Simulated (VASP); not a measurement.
All values below come from PBEsol GGA, VASP's PBE PAW potentials (set 64) (plane waves; VASP 6.6.1).

VASP ran on this input.

### INCAR
```
! general
SYSTEM  =SiSe2
PREC    =Accurate
ENCUT   =400
LREAL   =.FALSE.
LASPH   =.TRUE.

! electronic loop
EDIFF   =1E-8
NELM    =100
ALGO    =Normal
LMAXMIX =4

! smearing
ISMEAR  =0
SIGMA   =0.01

! functional
GGA     =PS

! ions
IBRION  =8
NSW     =1

! output
LWAVE   =.FALSE.
LCHARG  =.FALSE.

! other
LEPSILON=.TRUE.
```

### POSCAR
```
SiSe2
1
   -3.2450113961     4.5487566336     2.9325333510
    3.2450113961    -4.5487566336     2.9325333510
    3.2450113961     4.5487566336    -2.9325333510
Si Se
2 4
Direct
  0.7500000000   0.7500000000   0.0000000000
  0.2500000000   0.2500000000   0.0000000000
  0.3685238949   0.6991746575   0.0676985525
  0.6314761051   0.3008253425   0.9323014475
  0.1314761051   0.1991746575   0.3306507626
  0.8685238949   0.8008253425   0.6693492374
```

### KPOINTS
```
kpoints
0
gamma
  6 6 6
```

POTCAR, in this order: Si Se (PBE.64 set). Program: vasp_std.

The resulting files:

### OUTCAR
```
 ion  position               nearest neighbor table
   1  0.750  0.750  0.000-   4 2.29   5 2.29   6 2.29   3 2.29   2 2.93   2 2.93
   2  0.250  0.250  0.000-   3 2.29   5 2.29   6 2.29   4 2.29   1 2.93   1 2.93
   3  0.369  0.699  0.068-   2 2.29   1 2.29
   4  0.631  0.301  0.932-   1 2.29   2 2.29
   5  0.131  0.199  0.331-   1 2.29   2 2.29
   6  0.869  0.801  0.669-   1 2.29   2 2.29
  LATTYP: Found a body centered orthorhombic cell.
 ALAT       =     5.8650667020
 B/A-ratio  =     1.1065556663
 C/A-ratio  =     1.5511355163
 Subroutine PRICEL returns:
 Original cell was already a primitive cell.
 Subroutine GETGRP returns: Found  8 space group operations
The static configuration has the point symmetry C_2h.
 The point group associated with its full space group is D_2h.
The dynamic configuration has the point symmetry C_2h.
 Subroutine INISYM returns: Found  8 space group operations
 Subroutine IBZKPT returns following result:
 Found     46 irreducible k-points:

 Following reciprocal coordinates:
            Coordinates               Weight
  0.000000  0.000000  0.000000      1.000000
  0.166667  0.000000 -0.000000      4.000000
  0.333333  0.000000 -0.000000      4.000000
  0.500000  0.000000 -0.000000      2.000000
  0.000000  0.166667 -0.000000      4.000000
  0.166667  0.166667 -0.000000      8.000000
  0.333333  0.166667  0.000000      8.000000
  0.500000  0.166667 -0.000000      8.000000
 -0.333333  0.166667  0.000000      8.000000
 -0.166667  0.166667  0.000000      4.000000
  0.000000  0.333333  0.000000      4.000000
  0.166667  0.333333  0.000000      8.000000
  0.333333  0.333333 -0.000000      8.000000
  0.500000  0.333333 -0.000000      8.000000
 -0.333333  0.333333  0.000000      4.000000
 -0.166667  0.333333  0.000000      8.000000
  0.000000  0.500000  0.000000      2.000000
...
```

### OUTCAR
```


 HEAD OF MICROSCOPIC STATIC DIELECTRIC TENSOR (INDEPENDENT PARTICLE, excluding Hartree and local field effects)
 ------------------------------------------------------
           5.677619     0.000000     0.000000
           0.000000     5.775685     0.000000
           0.000000     0.000000     7.458511
 ------------------------------------------------------

 MACROSCOPIC STATIC DIELECTRIC TENSOR (including local field effects in DFT)
 ------------------------------------------------------
           4.209227     0.000000     0.000000
          -0.000000     4.774816     0.000000
           0.000000     0.000000     6.798527
 ------------------------------------------------------

 PIEZOELECTRIC TENSOR (including local field effects)  for field in x, y, z        (e  Angst)
          XX          YY          ZZ          XY          YZ          ZX
  --------------------------------------------------------------------------------
  x     0.00000     0.00000     0.00000     0.00000     0.00000     0.00000
  y     0.00000     0.00000     0.00000     0.00000     0.00000     0.00000
  z     0.00000     0.00000     0.00000     0.00000     0.00000     0.00000

 PIEZOELECTRIC TENSOR (including local field effects)  for field in x, y, z        (C/m^2)
          XX          YY          ZZ          XY          YZ          ZX
  --------------------------------------------------------------------------------
  x     0.00000     0.00000     0.00000     0.00000     0.00000     0.00000
  y     0.00000     0.00000     0.00000     0.00000     0.00000     0.00000
  z     0.00000     0.00000     0.00000     0.00000     0.00000     0.00000

 BORN EFFECTIVE CHARGES (including local field effects) (in |e|, cummulative output)
 ---------------------------------------------------------------------------------
 ion    1
    1     1.33098     0.00000     0.00000
    2     0.00000     1.38322     0.00000
    3     0.00000     0.00000     4.32677
 ion    2
    1     1.33098     0.00000     0.00000
    2     0.00000     1.38322     0.00000
    3     0.00000     0.00000     4.32677
 ion    3
    1    -0.66549     0.20979     0.00000
    2     0.35011    -0.69161     0.00000
    3     0.00000     0.00000    -2.16338
 ion    4
    1    -0.66549     0.20979     0.00000
    2     0.35011    -0.69161     0.00000
    3     0.00000     0.00000    -2.16338
 ion    5
    1    -0.66549    -0.20979     0.00000
    2    -0.35011    -0.69161     0.00000
    3     0.00000     0.00000    -2.16338
 ion    6
    1    -0.66549    -0.20979     0.00000
    2    -0.35011    -0.69161     0.00000
    3     0.00000     0.00000    -2.16338

   1 f  =   14.817093 THz    93.098541 2PiTHz  494.245023 cm-1    61.278545 meV

   2 f  =   13.549060 THz    85.131252 2PiTHz  451.947979 cm-1    56.034383 meV

   3 f  =   13.149025 THz    82.617759 2PiTHz  438.604253 cm-1    54.379972 meV

   4 f  =   11.119712 THz    69.867209 2PiTHz  370.913657 cm-1    45.987412 meV

   5 f  =   10.341236 THz    64.975902 2PiTHz  344.946504 cm-1    42.767896 meV

   6 f  =   10.002320 THz    62.846433 2PiTHz  333.641498 cm-1    41.366255 meV

   7 f  =    7.059846 THz    44.358320 2PiTHz  235.491111 cm-1    29.197163 meV

   8 f  =    5.981855 THz    37.585100 2PiTHz  199.533189 cm-1    24.738951 meV

   9 f  =    5.795970 THz    36.417151 2PiTHz  193.332736 cm-1    23.970193 meV

  10 f  =    3.345346 THz    21.019427 2PiTHz  111.588720 cm-1    13.835232 meV

  11 f  =    3.263017 THz    20.502139 2PiTHz  108.842521 cm-1    13.494747 meV

  12 f  =    3.186781 THz    20.023134 2PiTHz  106.299562 cm-1    13.179460 meV

  13 f  =    2.911019 THz    18.290469 2PiTHz   97.101128 cm-1    12.039000 meV

  14 f  =    2.062846 THz    12.961242 2PiTHz   68.809129 cm-1     8.531241 meV

  15 f  =    1.017245 THz     6.391539 2PiTHz   33.931642 cm-1     4.206986 meV

  16 f/i=    0.000477 THz     0.002997 2PiTHz    0.015912 cm-1     0.001973 meV

  17 f/i=    0.000490 THz     0.003078 2PiTHz    0.016341 cm-1     0.002026 meV

  18 f/i=    0.001031 THz     0.006480 2PiTHz    0.034400 cm-1     0.004265 meV

 MACROSCOPIC STATIC DIELECTRIC TENSOR IONIC CONTRIBUTION
 ------------------------------------------------------
           0.317560     0.000000     0.000000
           0.000000     0.295534     0.000000
           0.000000     0.000000     3.243830
 ------------------------------------------------------

 ELASTIC MODULI CONTR FROM IONIC RELAXATION (kBar)
 Direction    XX          YY          ZZ          XY          YZ          ZX
 --------------------------------------------------------------------------------
 XX        -619.2003   -440.4402   -422.0019     -0.0000     -0.0000     -0.0000
 YY        -440.4402   -392.6169   -369.8707     -0.0000      0.0000     -0.0000
 ZZ        -422.0019   -369.8707   -348.8427      0.0000     -0.0000      0.0000
 XY           0.0000     -0.0000      0.0000   -498.9074      0.0000      0.0000
 YZ           0.0000      0.0000      0.0000      0.0000   -470.2530      0.0000
 ZX          -0.0000     -0.0000     -0.0000      0.0000      0.0000   -534.3103
 --------------------------------------------------------------------------------
...
```
(Selected blocks of OUTCAR.)

File OUTCAR:
```
 val. band max:        1.5671148140   @ k =   0.5000   0.5000   0.5000

 cond. band min:       3.2033967463   @ k =   0.5000   0.5000   0.5000


 Fermi energy:         1.6513996796

 k-point     1 :       0.0000    0.0000    0.0000
  band No.  band energies     occupation
      1     -12.8519      2.00000
      2     -11.0783      2.00000
      3     -10.7210      2.00000
      4     -10.4860      2.00000
      5      -5.9418      2.00000
      6      -4.8129      2.00000
      7      -3.5239      2.00000
      8      -2.3759      2.00000
      9      -2.3361      2.00000
     10      -1.6508      2.00000
     11      -1.4803      2.00000
     12       0.1009      2.00000
     13       0.2707      2.00000
     14       0.8752      2.00000
     15       0.9425      2.00000
     16       1.1620      2.00000
     17       4.3920      0.00000
     18       4.5062      0.00000
     19       4.8996      0.00000
     20       6.7792      0.00000

 k-point     2 :       0.1667    0.0000   -0.0000
  band No.  band energies     occupation
      1     -12.7518      2.00000
      2     -11.2163      2.00000
      3     -10.7406      2.00000
      4     -10.5361      2.00000
      5      -5.8482      2.00000
      6      -4.7753      2.00000
      7      -3.2618      2.00000
      8      -2.5834      2.00000
      9      -2.5300      2.00000
     10      -1.2746      2.00000
     11      -0.9685      2.00000
     12      -0.3543      2.00000
     13       0.1637      2.00000
     14       0.7298      2.00000
     15       0.8686      2.00000
     16       0.9731      2.00000
     17       4.6623      0.00000
     18       4.7755      0.00000
     19       4.9631      0.00000
     20       6.3947      0.00000

 k-point     3 :       0.3333    0.0000   -0.0000
  band No.  band energies     occupation
      1     -12.4658      2.00000
      2     -11.5795      2.00000
      3     -10.7679      2.00000
      4     -10.6466      2.00000
      5      -5.5180      2.00000
...
```

The dielectric response may not be converged in the k-mesh; for small gaps it tends to come out too large. Without a dispersion term in the relaxation, distances and binding between the weakly bound layers, chains or molecules are unreliable, and so is what depends on them.

The structure comes from a computed database's SiSe2 entry (Ibam); how it stands against other phases isn't given here. It was relaxed first, which changed the volume by -8 %.
